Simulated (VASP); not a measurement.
# CaTiN2 (P4/mmm) in VASP: further runs

The runs below take CaTiN2 through single point, with PBEsol, PBEsol+D3(BJ).

Program: VASP 6.6.1. These are calculated values, not measurements. Logs are shortened: lines on timing, memory, paths and dates and some standing lists are left out, and cuts for length are marked.

## Step 1: The cell of the first run

The structure is tetragonal, space group P4/mmm (No. 123). The conventional cell has a = 3.224 Å, b = 3.224 Å, c = 4.450 Å, α = 90.00°, β = 90.00°, γ = 90.00°. Ca (site symmetry 4/mmm) has 6 N at 2.22 to 2.28 Å within 2.9 Å. N (site symmetry 4/mmm) has 2 Ca at 2.22 Å and 4 Ti at 2.28 Å within 2.9 Å. Within 2.9 Å of N (site symmetry 4/mmm) lie 2 Ti at 2.22 Å and 4 Ca at 2.28 Å. Within 2.9 Å of Ti (site symmetry 4/mmm) lie 6 N at 2.22 to 2.28 Å.

## Step 2: Single point, PBEsol

The input, INCAR:

```
SYSTEM = CaTiN2
PREC     = Accurate       ! precision mode
ENCUT    = 520            ! plane-wave cutoff, eV
EDIFF    = 1E-6           ! SCF threshold, eV
ISMEAR   = 1              ! smearing method
SIGMA    = 0.5            ! smearing width, eV
LREAL    = .False.        ! projectors in reciprocal space
LASPH    = .True.         ! aspherical terms in the spheres
NELM     = 60             ! most SCF steps
ALGO     = Normal         ! electronic algorithm
ISIF     = 2              ! what is computed and relaxed
LWAVE    = .False.        ! write WAVECAR
LCHARG   = .False.        ! write CHGCAR
GGA      = PS             ! functional
NBANDS   = 24             ! bands
```

The input, KPOINTS:

```
regular mesh
0
Gamma
  6 6 4
  0 0 0
```

The input, POSCAR:

```
CaTiN2
1.0
    3.2244492814      0.0000000000      0.0000000000
    0.0000000000      3.2244492814      0.0000000000
    0.0000000000      0.0000000000      4.4495082959
Ca N Ti
1 2 1
Direct
    0.0000000000      0.0000000000      0.0000000000
    0.0000000000      0.0000000000      0.5000000000
    0.5000000000      0.5000000000      0.0000000000
    0.5000000000      0.5000000000      0.5000000000
```

Potentials or basis: VASP PAW PBE potentials, release 64 (Ca_sv, N, Ti_sv).

Run with:

```bash
> cat potpaw_PBE.64/Ca_sv/POTCAR potpaw_PBE.64/N/POTCAR potpaw_PBE.64/Ti_sv/POTCAR > POTCAR
> mpirun -np 1 vasp_std > vasp.out
```

OUTCAR:

```text
SYSTEM = CaTiN2
   PREC = Accurate
   ENCUT = 520
   EDIFF = 1E-6
   ISMEAR = 1
   LREAL = .False.
   LASPH = .True.
   NELM = 60
   ISIF = 2
   GGA = PS

 ion  position               nearest neighbor table
   1  0.000  0.000  0.000-   2 2.22   2 2.22   3 2.28   3 2.28   3 2.28   3 2.28
   2  0.000  0.000  0.500-   1 2.22   1 2.22   4 2.28   4 2.28   4 2.28   4 2.28
   3  0.500  0.500  0.000-   4 2.22   4 2.22   1 2.28   1 2.28   1 2.28   1 2.28
   4  0.500  0.500  0.500-   3 2.22   3 2.22   2 2.28   2 2.28   2 2.28   2 2.28

  LATTYP: Found a simple tetragonal cell.
 ALAT       =     3.2244492814
 C/A-ratio  =     1.3799281389

  Lattice vectors:

 A1 = (   3.2244492814,   0.0000000000,   0.0000000000)
 A2 = (   0.0000000000,   3.2244492814,   0.0000000000)
 A3 = (   0.0000000000,   0.0000000000,   4.4495082959)

Analysis of symmetry for initial positions (statically):
=====================================================================
 Subroutine PRICEL returns:
 Original cell was already a primitive cell.

 Routine SETGRP: Setting up the symmetry group for a
 simple tetragonal supercell.

 Subroutine GETGRP returns: Found 16 space group operations
 (whereof 16 operations were pure point group operations)
 out of a pool of 16 trial point group operations.

The static configuration has the point symmetry D_4h.

Analysis of symmetry for dynamics (positions and initial velocities):
=====================================================================
 Subroutine PRICEL returns:
 Original cell was already a primitive cell.

 Routine SETGRP: Setting up the symmetry group for a
 simple tetragonal supercell.

 Subroutine GETGRP returns: Found 16 space group operations
 (whereof 16 operations were pure point group operations)
 out of a pool of 16 trial point group operations.

The dynamic configuration has the point symmetry D_4h.

 Subroutine INISYM returns: Found 16 space group operations
 (whereof 16 operations are pure point group operations),
 and found     1 'primitive' translations

----------------------------------------------------------------------------------------

                                     Primitive cell

  volume of cell :      46.2619

  direct lattice vectors                    reciprocal lattice vectors
     3.224449281  0.000000000  0.000000000     0.310130479  0.000000000  0.000000000
     0.000000000  3.224449281  0.000000000     0.000000000  0.310130479  0.000000000
     0.000000000  0.000000000  4.449508296     0.000000000  0.000000000  0.224743934

  length of vectors
     3.224449281  3.224449281  4.449508296     0.310130479  0.310130479  0.224743934

  position of ions in fractional coordinates (direct lattice)
[... 83 lines left out ...]
   EDIFF  = 0.1E-05   stopping-criterion for ELM
   LREAL  =      F    real-space projection
   EDIFFG = 0.1E-04   stopping-criterion for IOM
   NSW    =      0    number of steps for IOM
   IBRION =     -1    ionic relax: 0-MD 1-quasi-New 2-CG
   NFREE  =      0    steps in history (QN), initial steepest desc. (CG)
   ISIF   =      2    stress and relaxation
   ISYM   =      2    0-nonsym 1-usesym 2-fastsym
   POTIM  = 0.5000    time-step for ionic-motion
   TEBEG  =    0.0;   TEEND  =   0.0 temperature during run
   PSTRESS=    0.0 pullay stress
   NELECT =      32.0000    total number of electrons
   NUPDOWN=      -1.0000    fix difference up-down
   EMIN   =  10.00;   EMAX   =-10.00  energy-range for DOS
   EFERMI =   0.00;   METHOD = LEGACY
   ISMEAR =     1;   SIGMA  =   0.50  broadening in eV -4-tet -1-fermi 0-gaus
   EFERMI_NEDOS =   21; number of points for ismear=-14 and -15
   IALGO  =     38    algorithm
   IMIX   =      4    mixing-type and parameters
     AMIX     =   0.40;   BMIX     =  1.00
     AMIX_MAG =   1.60;   BMIX_MAG =  1.00
  volume/ion in A,a.u.               =      11.57        78.05
  Fermi-wavevector in a.u.,A,eV,Ry     =   1.447828  2.735999 28.520632  2.096207
  Thomas-Fermi vector in A             =   2.565739
   LORBIT       =      0    0 simple, 1 ext, 2 COOP (PROOUT), +10 PAW based schemes
   GGA     = PS    functional components
   LHFCALC =     F    Hartree Fock is set to
   AEXX    =    0.0000 exact exchange contribution
   IVDW    =     0    specifies the selected vdW correction
   LEPSILON=     F    determine dielectric tensor
   LRPA    =     F    only Hartree local field effects (RPA)
 non-spin polarized calculation
 Methfessel and Paxton  Order N= 1 SIGMA  =   0.50
  energy-cutoff  :      520.00
  volume of cell :       46.26
 maximum number of plane-waves:      1264
 NGX is ok and might be reduce to    24
   NGX = 11   NGY = 11   NGZ = 17

 number of electron      31.9999993 magnetization

 Free energy of the ion-electron system (eV)
  ---------------------------------------------------
  ext. energy  EPLUGINS =         0.00000000
  ---------------------------------------------------
  free energy    TOTEN  =       -32.09926218 eV

  energy without entropy =      -32.11661227  energy(sigma->0) =      -32.10504554

 E-fermi :   5.9772     XC(G=0): -12.0117

 val. band max:        5.8954243374   @ k =   0.1667   0.0000   0.0000
 cond. band min:       6.0485429079   @ k =   0.3333   0.3333   0.0000
 fundamental gap:      0.1531185705
 Fermi energy:         5.9772438743

 k-point     1 :       0.0000    0.0000    0.0000
  band No.  band energies     occupation
      1     -51.1795      2.00000
      2     -30.8442      2.00000
      3     -27.4769      2.00000
      4     -27.4769      2.00000
      5     -27.3544      2.00000
      6     -12.3831      2.00000
[... 637 lines left out ...]
     23      14.1604     -0.00000
     24      14.4062     -0.00000

 [... further k-points ...]
[... 5 lines left out ...]
  --------------------------------------------------------------------------------------
  -------------------------------------------------------------------------------------
  Total       -1.0979927     -1.0979927     -0.8579766      0.0000000     -0.0000000      0.0000000
  in kB      -38.0265497    -38.0265497    -29.7141213      0.0000000     -0.0000000      0.0000000
  external PRESSURE =     -35.2557402 kB  Pullay stress =       0.0000000 kB

 VOLUME and BASIS-vectors are now :
 -----------------------------------------------------------------------------
  energy-cutoff  :      520.00
  volume of cell :       46.26
      direct lattice vectors                 reciprocal lattice vectors
     3.224449281  0.000000000  0.000000000     0.310130479  0.000000000  0.000000000
     0.000000000  3.224449281  0.000000000     0.000000000  0.310130479  0.000000000
     0.000000000  0.000000000  4.449508296     0.000000000  0.000000000  0.224743934

 POSITION                                       TOTAL-FORCE (eV/Angst)
 -----------------------------------------------------------------------------------
      0.00000      0.00000      0.00000         0.000000      0.000000      0.000000
      0.00000      0.00000      2.22475         0.000000      0.000000      0.000000
      1.61222      1.61222      0.00000         0.000000      0.000000      0.000000
      1.61222      1.61222      2.22475         0.000000      0.000000      0.000000
 -----------------------------------------------------------------------------------
    total drift:                                0.000000     -0.000000     -0.000000

  FREE ENERGIE OF THE ION-ELECTRON SYSTEM (eV)
  ---------------------------------------------------
  free  energy   TOTEN  =       -32.0992621750 eV

  energy  without entropy=      -32.1166122695  energy(sigma->0) =      -32.10504554
```

Wall time 27 s (1 thread of Intel Xeon Platinum 8375C at 2.90GHz (Ice Lake), shared host); peak memory 0.17 GiB.

What came out:

```
Free energy            : -32.0993 eV
Pressure               : -3.5 GPa
Band gap on the k mesh : zero (band 16 reaches 6.52 eV, above the bottom of band 17 at 5.54 eV)
```

Caveat: the PAW data sets were made with another functional, which shifts forces and pressure a little.

## Step 3: Single point, PBEsol+D3(BJ)

The input, INCAR:

```
SYSTEM = CaTiN2
PREC = Accurate ; ENCUT = 520
EDIFF = 1E-6 ; ISMEAR = -1
SIGMA = 0.02 ; LREAL = .FALSE.
LASPH = .TRUE. ; NELM = 60
ALGO = Normal ; ISIF = 2
LWAVE = .FALSE. ; LCHARG = .FALSE.
GGA = PS ; IVDW = 12
NBANDS = 24
```

The input, KPOINTS:

```
regular mesh
0
G
  6 6 4
  0 0 0
```

POSCAR is that of step 2.

Potentials or basis: VASP PAW PBE potentials, release 64 (Ca_sv, N, Ti_sv).

Run with:

```bash
> cat potpaw_PBE.64/Ca_sv/POTCAR potpaw_PBE.64/N/POTCAR potpaw_PBE.64/Ti_sv/POTCAR > POTCAR
> mpirun -np 1 vasp_std > vasp.out
```

It took 29 s on 1 thread of Intel Xeon Platinum 8375C at 2.90GHz (Ice Lake), shared host; peak memory 0.19 GiB.

It converged, with:

* Free energy: -33.4956 eV
* Pressure: -8.3 GPa
* Band gap on the k mesh: zero (band 16 reaches 6.54 eV, above the bottom of band 17 at 5.56 eV)
* Dispersion energy per atom: -0.348 eV

Stress tensor (GPa, compression positive):
```
-8.48  0.00  0.00
 0.00 -8.48  0.00
 0.00  0.00 -8.02
```

Levels at points of the mesh, in eV from the Fermi level:
```tsv
k point	band 14	band 15	band 16	band 17	band 18	band 19
(0.00, 0.00, 0.00)	-0.87	0.26	0.52	0.52	1.18	1.18
(0.50, 0.00, 0.00)	-1.94	-1.78	-1.29	1.51	1.99	2.39
(0.50, 0.50, 0.00)	-0.33	-0.33	-0.22	-0.11	-0.11	2.33
(0.00, 0.00, 0.50)	-1.34	-0.68	-0.46	-0.46	1.44	2.67
(0.50, 0.00, 0.50)	-3.02	-1.77	-1.75	2.06	2.43	2.75
(0.50, 0.50, 0.50)	-2.04	-1.61	-1.61	2.20	2.20	2.33
```

Caveat: the PAW data sets were made with another functional, which shifts forces and pressure a little; pairwise dispersion overbinds metals, which lowers pressure and volume.

## Step 4: Single point, PBEsol

The input, INCAR:

```
SYSTEM = CaTiN2
PREC = Accurate
ENCUT = 520
EDIFF = 1E-6
ISMEAR = 1
SIGMA = 0.05
LREAL = .False.
LASPH = .True.
NELM = 80
ALGO = Normal
ISIF = 2
LWAVE = .False.
LCHARG = .False.
GGA = PS
NBANDS = 24
```

The input, KPOINTS:

```
regular mesh
0
Gamma
  6 6 4
  0 0 0
```

POSCAR is that of step 3.

Run with:

```bash
> cat potpaw_PBE.64/Ca_sv/POTCAR potpaw_PBE.64/N/POTCAR potpaw_PBE.64/Ti_sv/POTCAR > POTCAR
> mpirun -np 1 vasp_std > vasp.out
```

Wall time 36 s (1 thread of Intel Xeon Platinum 8375C at 2.90GHz (Ice Lake), shared host); peak memory 0.18 GiB.

The run converged. Its results:

* Free energy: -32.1044 eV
* Pressure: -3.4 GPa
* Band gap on the k mesh: zero (band 16 reaches 6.54 eV, above the bottom of band 17 at 5.56 eV)

Stress tensor (GPa, compression positive):
```
-3.55  0.00  0.00
 0.00 -3.55  0.00
 0.00  0.00 -3.08
```

Levels at points of the mesh, in eV from the Fermi level:
```
           k point  band 12  band 13  band 14  band 15  band 16  band 17  band 18  band 19  band 20  band 21
(0.00, 0.00, 0.00)    -1.17    -1.17    -0.88     0.25     0.51     0.51     1.17     1.17     1.41     2.19
(0.50, 0.00, 0.00)    -3.14    -2.64    -1.95    -1.79    -1.30     1.50     1.98     2.38     3.17     5.03
(0.50, 0.50, 0.00)    -3.13    -0.91    -0.34    -0.34    -0.23    -0.12    -0.12     2.32     2.41     2.65
(0.00, 0.00, 0.50)    -2.74    -1.35    -1.35    -0.69    -0.47    -0.47     1.43     2.66     2.66     3.32
(0.50, 0.00, 0.50)    -4.09    -3.30    -3.03    -1.78    -1.76     2.05     2.42     2.74     4.97     5.64
(0.50, 0.50, 0.50)    -3.35    -2.95    -2.05    -1.62    -1.62     2.19     2.19     2.32     2.70     3.96
```

Caveat: the PAW data sets were made with another functional, which shifts forces and pressure a little.

## Step 5: Single point, PBEsol, collinear spin, zero start

The input, INCAR:

```
SYSTEM = CaTiN2
PREC     = Accurate       ! precision mode
ENCUT    = 520            ! plane-wave cutoff, eV
EDIFF    = 1E-6           ! SCF threshold, eV
ISMEAR   = -1             ! smearing method
SIGMA    = 0.02           ! smearing width, eV
LREAL    = .False.        ! projectors in reciprocal space
LASPH    = .True.         ! aspherical terms in the spheres
NELM     = 150            ! most SCF steps
ALGO     = Normal         ! electronic algorithm
ISIF     = 2              ! what is computed and relaxed
LWAVE    = .False.        ! write WAVECAR
LCHARG   = .True.         ! write CHGCAR
ISPIN    = 2              ! spin polarisation
MAGMOM   = 0 0 0 0        ! initial moments
LORBIT   = 11             ! projections on sites
LMAXMIX  = 4              ! l up to which the mixer works
GGA      = PS             ! functional
LELF     = .True.         ! ELF
LVHAR    = .True.       
NBANDS   = 28             ! bands
```

KPOINTS is that of step 4.

POSCAR is that of step 4.

Run with:

```bash
> cat potpaw_PBE.64/Ca_sv/POTCAR potpaw_PBE.64/N/POTCAR potpaw_PBE.64/Ti_sv/POTCAR > POTCAR
> mpirun -np 1 vasp_std > vasp.out
```

Wall time 71 s (1 thread of Intel Xeon Platinum 8375C at 2.90GHz (Ice Lake), shared host); peak memory 0.21 GiB.

The run converged. Its results:

| Property | Result |
| --- | --- |
| Free energy | -32.1048 eV |
| Pressure | -3.4 GPa |
| Band gap on the k mesh | zero (filled and empty bands overlap) |
| Net moment | 0.00 μB per cell |
| Valence electrons inside the program's atomic spheres | Ca 8.52; N 3.62, 3.65; Ti 10.05 |

Stress tensor (GPa, compression positive):
```
-3.57  0.00  0.00
 0.00 -3.57  0.00
 0.00  0.00 -3.13
```

Levels at points of the mesh, in eV from the Fermi level:
Spin up:
```
           k point  band 14  band 15  band 16  band 17  band 18  band 19
(0.00, 0.00, 0.00)    -0.87     0.26     0.52     0.52     1.18     1.18
(0.50, 0.00, 0.00)    -1.94    -1.78    -1.29     1.51     1.99     2.39
(0.50, 0.50, 0.00)    -0.33    -0.33    -0.22    -0.11    -0.11     2.33
(0.00, 0.00, 0.50)    -1.34    -0.68    -0.46    -0.46     1.44     2.67
(0.50, 0.00, 0.50)    -3.02    -1.77    -1.76     2.06     2.43     2.75
(0.50, 0.50, 0.50)    -2.04    -1.61    -1.61     2.20     2.20     2.33
```
Spin down:
```tsv
k point	band 14	band 15	band 16	band 17	band 18	band 19
(0.00, 0.00, 0.00)	-0.87	0.26	0.52	0.52	1.18	1.18
(0.50, 0.00, 0.00)	-1.94	-1.78	-1.29	1.51	1.99	2.39
(0.50, 0.50, 0.00)	-0.33	-0.33	-0.22	-0.11	-0.11	2.33
(0.00, 0.00, 0.50)	-1.34	-0.68	-0.46	-0.46	1.44	2.67
(0.50, 0.00, 0.50)	-3.02	-1.77	-1.76	2.06	2.43	2.75
(0.50, 0.50, 0.50)	-2.04	-1.61	-1.61	2.20	2.20	2.33
```

Caveat: the PAW data sets were made with another functional, which shifts forces and pressure a little.

## Step 6: Summary

| level | spin | smearing | gap on the mesh (eV) | pressure (GPa) |
| --- | --- | --- | --- | --- |
| PBEsol | off | methfessel-paxton 0.5 eV | none | -3.5 |
| PBEsol+D3(BJ) | off | fermi-dirac 0.02 eV | none | -8.3 |
| PBEsol | off | methfessel-paxton 0.05 eV | none | -3.4 |
| PBEsol | collinear, zero start | fermi-dirac 0.02 eV | none | -3.4 |

Alike in all rows: task single point; potentials or basis VASP PAW PBE potentials, release 64 (Ca_sv, N, Ti_sv); cell as given; k mesh 6 × 6 × 4; cutoff (eV) 520.

Every run on the cell as given and a fine mesh finds a metal. The pressure there spans -8.3 GPa (PBEsol+D3(BJ)) to -3.4 GPa (PBEsol); a positive pressure means that this level wants a larger cell, a negative one a smaller.

Caveats: the PAW data sets were made with another functional, which shifts forces and pressure a little; pairwise dispersion overbinds metals, which lowers pressure and volume (some runs).

Total energies depend on the potentials used, so only differences within one code and one set of settings carry meaning.
